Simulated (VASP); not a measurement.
# MnH2O2 (MnH2O2 monolayer) in VASP: single point with PBEsol+U

Aim: the single point of MnH2O2 (MnH2O2 monolayer) with PBEsol+U.

Program: VASP 6.6.1. These are calculated values, not measurements. Logs are shortened: lines on timing, memory, paths and dates and some standing lists are left out, and cuts for length are marked.

### 1 The cell of the first run

The cell holds a slab with vacuum, 5 atoms: a = 3.375 Å, b = 3.376 Å, c = 19.106 Å, α = 90.00°, β = 90.00°, γ = 119.97°.

### 2 Single point, PBEsol+U, collinear spin, ferromagnetic start

Contents of INCAR:

```
SYSTEM = MnH2O2
PREC = Accurate
ENCUT = 520
EDIFF = 1E-6
ISMEAR = -1
SIGMA = 0.05
LREAL = .FALSE.
LASPH = .TRUE.
NELM = 150
ALGO = Normal
ISIF = 2
LWAVE = .FALSE.
LCHARG = .TRUE.
ISPIN = 2
MAGMOM = 4.5 0 0 0 0
LORBIT = 11
LMAXMIX = 4
LDAU = .TRUE.
LDAUTYPE = 2
LDAUL = 2 -1 -1
LDAUU = 4.4 0 0
LDAUJ = 0 0 0
LDAUPRINT = 1
GGA = PS
LELF = .TRUE.
LVHAR = .TRUE.
NBANDS = 26
```

Contents of KPOINTS:

```
regular mesh
0
G
  9 9 1
  0 0 0
```

Contents of POSCAR:

```
MnH2O2
1.0
    3.3752350000      0.0000000000      0.0000000000
   -1.6861580000      2.9242980000      0.0000000000
    0.0000000000      0.0000000000     19.1056250000
Mn O H
1 2 2
Direct
    0.0131260000      0.0951120000      0.5000120000
    0.6777140000      0.4271930000      0.5565490000
    0.3488220000      0.7623570000      0.4434300000
    0.3456300000      0.7447510000      0.3925550000
    0.6811070000      0.4125190000      0.6074450000
```

Potentials or basis: VASP PAW PBE potentials, release 64 (Mn_pv, O, H).

The run is started by

```bash
$ cat potpaw_PBE.64/Mn_pv/POTCAR potpaw_PBE.64/O/POTCAR potpaw_PBE.64/H/POTCAR > POTCAR
$ mpirun -np 1 vasp_std > vasp.out
```

OUTCAR:

```text
SYSTEM = MnH2O2
   PREC = Accurate
   ENCUT = 520
   EDIFF = 1E-6
   ISMEAR = -1
   LREAL = .FALSE.
   LASPH = .TRUE.
   NELM = 150
   ISIF = 2
   ISPIN = 2
   LORBIT = 11
   GGA = PS

 ion  position               nearest neighbor table
   1  0.013  0.095  0.500-   3 2.22   2 2.22   2 2.23   3 2.23   2 2.23   3 2.23
   2  0.678  0.427  0.557-   5 0.97   1 2.22   1 2.23   1 2.23
   3  0.349  0.762  0.443-   4 0.97   1 2.22   1 2.23   1 2.23
   4  0.346  0.745  0.393-   3 0.97
   5  0.681  0.413  0.607-   2 0.97

  LATTYP: Found a simple monoclinic cell.
 ALAT       =     3.3752350000
 B/A-ratio  =     5.6605317852
 C/A-ratio  =     1.0001069221
 COS(beta)  =    -0.4995141766

  Lattice vectors:

 A1 = (   3.3752350000,   0.0000000000,   0.0000000000)
 A2 = (   0.0000000000,   0.0000000000, -19.1056250000)
 A3 = (  -1.6861580000,   2.9242980000,   0.0000000000)

Analysis of symmetry for initial positions (statically):
=====================================================================
 Subroutine PRICEL returns:
 Original cell was already a primitive cell.

 Routine SETGRP: Setting up the symmetry group for a
 simple monoclinic supercell.

 Subroutine GETGRP returns: Found  1 space group operations
 (whereof  1 operations were pure point group operations)
 out of a pool of  4 trial point group operations.

The static configuration has the point symmetry C_1 .

Analysis of symmetry for dynamics (positions and initial velocities):
=====================================================================
 Subroutine PRICEL returns:
 Original cell was already a primitive cell.

 Routine SETGRP: Setting up the symmetry group for a
 simple monoclinic supercell.

 Subroutine GETGRP returns: Found  1 space group operations
 (whereof  1 operations were pure point group operations)
 out of a pool of  4 trial point group operations.

The dynamic configuration has the point symmetry C_1 .

Analysis of structural, dynamic, and magnetic symmetry:
=====================================================================
 Subroutine PRICEL returns:
 Original cell was already a primitive cell.

 Routine SETGRP: Setting up the symmetry group for a
 simple monoclinic supercell.

 Subroutine GETGRP returns: Found  1 space group operations
 (whereof  1 operations were pure point group operations)
 out of a pool of  4 trial point group operations.

The overall configuration has the point symmetry C_1 .

 Subroutine INISYM returns: Found  1 space group operations
 (whereof  1 operations are pure point group operations),
 and found     1 'primitive' translations

----------------------------------------------------------------------------------------

                                     Primitive cell

  volume of cell :     188.5762

  direct lattice vectors                    reciprocal lattice vectors
     3.375235000  0.000000000  0.000000000     0.296275667  0.170833337  0.000000000
    -1.686158000  2.924298000  0.000000000     0.000000000  0.341962413  0.000000000
     0.000000000  0.000000000 19.105625000     0.000000000  0.000000000  0.052340606

  length of vectors
     3.375235000  3.375595887 19.105625000     0.341998976  0.341962413  0.052340606

  position of ions in fractional coordinates (direct lattice)
     0.013126000  0.095112000  0.500012000
     0.677714000  0.427193000  0.556549000
     0.348822000  0.762357000  0.443430000
     0.345630000  0.744751000  0.392555000
     0.681107000  0.412519000  0.607445000

  ion indices of the primitive-cell ions
   primitive index   ion index
                 1           1
                 2           2
                 3           3
                 4           4
                 5           5

----------------------------------------------------------------------------------------

 KPOINTS: regular mesh

Automatic generation of k-mesh.
 Grid dimensions read from file:
 generate k-points for:    9    9    1

 Generating k-lattice:

  Cartesian coordinates                     Fractional coordinates (reciprocal lattice)
[... 21 lines left out ...]
  0.444444  0.000000  0.000000      2.000000
  0.000000  0.111111  0.000000      2.000000
[... 16 lines left out ...]
 -0.111111  0.222222  0.000000      2.000000
  0.000000  0.333333  0.000000      2.000000
 [... further k-points ...]
   k-points           NKPTS =     41   k-points in BZ     NKDIM =     41   number of bands    NBANDS=     26
   number of dos      NEDOS =    301   number of ions     NIONS =      5
   total plane-waves  NPLWV = 112896
   dimension x,y,z NGX =    28 NGY =   28 NGZ =  144
   dimension x,y,z NGXF=    56 NGYF=   56 NGZF=  288
   ions per type =               1   2   2
   NGX,Y,Z   is equivalent  to a cutoff of  13.79, 13.79, 12.53 a.u.
   NGXF,Y,Z  is equivalent  to a cutoff of  27.58, 27.58, 25.06 a.u.
 SYSTEM =  MnH2O2
   PREC   = accura    normal or accurate (medium, high low for compatibility)
   ISTART =      0    job   : 0-new  1-cont  2-samecut
   ICHARG =      2    charge: 1-file 2-atom 10-const
   ISPIN  =      2    spin polarized calculation?
   LNONCOLLINEAR =      F non collinear calculations
   LSORBIT =      F    spin-orbit coupling
   LASPH  =      T    aspherical Exc in radial PAW
   ENCUT  =  520.0 eV  38.22 Ry    6.18 a.u.   6.28  6.28 35.52*2*pi/ulx,y,z
   NELM   =    150;   NELMIN=  2; NELMDL= -5     # of ELM steps
   EDIFF  = 0.1E-05   stopping-criterion for ELM
   LREAL  =      F    real-space projection
   EDIFFG = 0.1E-04   stopping-criterion for IOM
   NSW    =      0    number of steps for IOM
   IBRION =     -1    ionic relax: 0-MD 1-quasi-New 2-CG
   NFREE  =      0    steps in history (QN), initial steepest desc. (CG)
   ISIF   =      2    stress and relaxation
   ISYM   =      2    0-nonsym 1-usesym 2-fastsym
   POTIM  = 0.5000    time-step for ionic-motion
   TEBEG  =    0.0;   TEEND  =   0.0 temperature during run
   PSTRESS=    0.0 pullay stress
   NELECT =      27.0000    total number of electrons
   NUPDOWN=      -1.0000    fix difference up-down
   EMIN   =  10.00;   EMAX   =-10.00  energy-range for DOS
   EFERMI =   0.00;   METHOD = LEGACY
   ISMEAR =    -1;   SIGMA  =   0.05  broadening in eV -4-tet -1-fermi 0-gaus
   EFERMI_NEDOS =   21; number of points for ismear=-14 and -15
   IALGO  =     38    algorithm
   IMIX   =      4    mixing-type and parameters
     AMIX     =   0.40;   BMIX     =  1.00
     AMIX_MAG =   1.60;   BMIX_MAG =  1.00
  volume/ion in A,a.u.               =      37.72       254.52
  Fermi-wavevector in a.u.,A,eV,Ry     =   0.856447  1.618450  9.979892  0.733501
  Thomas-Fermi vector in A             =   1.973350
   LORBIT       =     11    0 simple, 1 ext, 2 COOP (PROOUT), +10 PAW based schemes
 LDA+U is selected, type is set to LDAUTYPE =  2
   angular momentum for each species LDAUL =     2   -1   -1
   U (eV)           for each species LDAUU =   4.4  0.0  0.0
   J (eV)           for each species LDAUJ =   0.0  0.0  0.0
   GGA     = PS    functional components
   LHFCALC =     F    Hartree Fock is set to
   AEXX    =    0.0000 exact exchange contribution
   IVDW    =     0    specifies the selected vdW correction
   LEPSILON=     F    determine dielectric tensor
   LRPA    =     F    only Hartree local field effects (RPA)
 spin polarized calculation
  energy-cutoff  :      520.00
  volume of cell :      188.58
 maximum number of plane-waves:      5135
 NGX is ok and might be reduce to    28
   NGX = 13   NGY = 13   NGZ = 71

atom =   1  type =  1  l = 2

 onsite density matrix

spin component  1

  0.9567  0.0001  0.0001  0.0171 -0.0000
  0.0001  0.9630  0.0001  0.0003  0.0170
  0.0001  0.0001  0.9375  0.0001  0.0001
  0.0171  0.0003  0.0001  0.9633  0.0001
 -0.0000  0.0170  0.0001  0.0001  0.9567

spin component  2

  0.0324  0.0001  0.0001  0.0253 -0.0000
  0.0001  0.0440  0.0001  0.0004  0.0251
  0.0001  0.0001  0.0060  0.0001  0.0000
  0.0253  0.0004  0.0001  0.0444  0.0002
 -0.0000  0.0251  0.0000  0.0002  0.0324

 occupancies and eigenvectors

  o =  0.0060  v =  0.0000  0.0000  0.0000  0.0000  0.0000  0.0003  0.0020 -1.0000  0.0031 -0.0003      0.0000  0.0000  0.0000  0.0000  0.0000  0.0000  0.0000  0.0000  0.0000  0.0000
  o =  0.0124  v =  0.0000  0.0000  0.0000  0.0000  0.0000 -0.7846  0.0188  0.0018  0.6191 -0.0299      0.0000  0.0000  0.0000  0.0000  0.0000  0.0000  0.0000  0.0000  0.0000  0.0000
  o =  0.0125  v =  0.0000  0.0000  0.0000  0.0000  0.0000 -0.0256 -0.6216 -0.0014  0.0242  0.7826      0.0000  0.0000  0.0000  0.0000  0.0000  0.0000  0.0000  0.0000  0.0000  0.0000
  o =  0.0637  v =  0.0000  0.0000  0.0000  0.0000  0.0000  0.3071 -0.6811  0.0001  0.3837 -0.5428      0.0000  0.0000  0.0000  0.0000  0.0000  0.0000  0.0000  0.0000  0.0000  0.0000
  o =  0.0646  v =  0.0000  0.0000  0.0000  0.0000  0.0000 -0.5380 -0.3866 -0.0030 -0.6848 -0.3035      0.0000  0.0000  0.0000  0.0000  0.0000  0.0000  0.0000  0.0000  0.0000  0.0000
  o =  0.9375  v =  0.0059  0.0015 -1.0000  0.0010  0.0021  0.0000  0.0000  0.0000  0.0000  0.0000      0.0000  0.0000  0.0000  0.0000  0.0000  0.0000  0.0000  0.0000  0.0000  0.0000
  o =  0.9425  v =  0.5774  0.4247  0.0025 -0.4795 -0.5063  0.0000  0.0000  0.0000  0.0000  0.0000      0.0000  0.0000  0.0000  0.0000  0.0000  0.0000  0.0000  0.0000  0.0000  0.0000
  o =  0.9425  v = -0.5113  0.4775 -0.0031  0.4187 -0.5791  0.0000  0.0000  0.0000  0.0000  0.0000      0.0000  0.0000  0.0000  0.0000  0.0000  0.0000  0.0000  0.0000  0.0000  0.0000
  o =  0.9771  v =  0.3148 -0.6694  0.0000  0.3756 -0.5583  0.0000  0.0000  0.0000  0.0000  0.0000      0.0000  0.0000  0.0000  0.0000  0.0000  0.0000  0.0000  0.0000  0.0000  0.0000
  o =  0.9775  v = -0.5533 -0.3789 -0.0051 -0.6736 -0.3108  0.0000  0.0000  0.0000  0.0000  0.0000      0.0000  0.0000  0.0000  0.0000  0.0000  0.0000  0.0000  0.0000  0.0000  0.0000

 number of electron      26.9999995 magnetization       4.9999455

 Free energy of the ion-electron system (eV)
  ---------------------------------------------------
  ext. energy  EPLUGINS =         0.00000000
  ---------------------------------------------------
  free energy    TOTEN  =       -30.97969362 eV

  energy without entropy =      -30.97969361  energy(sigma->0) =      -30.97969362

 E-fermi :  -0.9951     XC(G=0):  -3.0414

 val. band max:       -1.8061512220   @ k =   0.0000   0.0000   0.0000
 cond. band min:      -0.2595187977   @ k =   0.0000   0.0000   0.0000
 fundamental gap:      1.5466324243
 Fermi energy:        -0.9950948831

 spin component 1

 k-point     1 :       0.0000    0.0000    0.0000
  band No.  band energies     occupation
      1     -50.4949      1.00000
      2     -50.4283      1.00000
      3     -50.4265      1.00000
      4     -21.0861      1.00000
      5     -20.6442      1.00000
      6      -9.7740      1.00000
[... 1337 lines left out ...]
     24       7.1790      0.00000
     25       7.6015      0.00000

 [... further k-points ...]

 [bands above 25 left out]

------------------------ aborting loop because EDIFF is reached ----------------------------------------

  FORCE on cell =-STRESS in cart. coord.  units (eV):
  Direction    XX          YY          ZZ          XY          YZ          ZX
  --------------------------------------------------------------------------------------
  -------------------------------------------------------------------------------------
  Total       -1.2076892     -1.2343010     -1.0581394      0.0115846      0.0074137      0.0148947
  in kB      -10.2607446    -10.4868433     -8.9901425      0.0984245      0.0629877      0.1265482
  external PRESSURE =      -9.9125768 kB  Pullay stress =       0.0000000 kB

 VOLUME and BASIS-vectors are now :
 -----------------------------------------------------------------------------
  energy-cutoff  :      520.00
  volume of cell :      188.58
      direct lattice vectors                 reciprocal lattice vectors
     3.375235000  0.000000000  0.000000000     0.296275667  0.170833337  0.000000000
    -1.686158000  2.924298000  0.000000000     0.000000000  0.341962413  0.000000000
     0.000000000  0.000000000 19.105625000     0.000000000  0.000000000  0.052340606

 POSITION                                       TOTAL-FORCE (eV/Angst)
 -----------------------------------------------------------------------------------
     -0.11607      0.27814      9.55304         0.010535     -0.013254     -0.005423
      1.56713      1.24924     10.63322         0.031952     -0.018546     -0.173987
     -0.10810      2.22936      8.47201        -0.003578     -0.034420      0.201645
     -0.08919      2.17787      7.50001        -0.013774      0.035503      0.128554
      1.60332      1.20633     11.60562        -0.025134      0.030718     -0.150788
 -----------------------------------------------------------------------------------
    total drift:                                0.000504     -0.000472      0.000093

  FREE ENERGIE OF THE ION-ELECTRON SYSTEM (eV)
  ---------------------------------------------------
  free  energy   TOTEN  =       -30.9796936219 eV

  energy  without entropy=      -30.9796936132  energy(sigma->0) =      -30.97969362

 total charge

# of ion       s       p       d       tot
------------------------------------------
    1        0.187   6.160   4.918  11.265
    2        1.548   3.537   0.000   5.085
    3        1.548   3.537   0.000   5.085
    4        0.622   0.120   0.000   0.742
    5        0.621   0.120   0.000   0.741
--------------------------------------------------
tot          4.526  13.474   4.918  22.918

 magnetization (x)

# of ion       s       p       d       tot
------------------------------------------
    1        0.026   0.024   4.608   4.658
    2        0.010   0.029   0.000   0.039
    3        0.010   0.029   0.000   0.039
    4        0.004   0.001   0.000   0.005
    5        0.004   0.001   0.000   0.005
--------------------------------------------------
tot          0.053   0.084   4.608   4.745
```

It took 13 min on 1 thread of Intel Xeon Platinum 8488C (Sapphire Rapids), shared host; peak memory 0.59 GiB.

What came out:

| Quantity | Value |
| --- | --- |
| Free energy | -30.9797 eV |
| Largest force | 0.205 eV/Å |
| Band gap on the k mesh | 1.55 eV, direct |
| Net moment | 5.00 μB per cell |
| Site moments | Mn +4.66; O +0.04; H +0.01 μB |
| Valence electrons inside the program's atomic spheres | Mn 11.27; O 5.08; H 0.74 |

Forces on the atoms (eV/Å):
```
Mn   0.011 -0.013 -0.005
O    0.032 -0.019 -0.174
O   -0.004 -0.034  0.202
H   -0.014  0.036  0.129
H   -0.025  0.031 -0.151
```

Eigenvalues of the final occupation matrices:
| site | spin | trace | eigenvalues |
| --- | --- | --- | --- |
| site 1 d | 1 | 4.78 | 0.94 0.94 0.94 0.98 0.98 |
| site 1 d | 2 | 0.16 | 0.01 0.01 0.01 0.06 0.06 |

Caveat: the PAW data sets were made with another functional, which shifts forces and pressure a little; only a ferromagnetic start was run, and an antiferromagnetic order may lie lower in energy. The state reached can hang on the start; a lower one may exist.
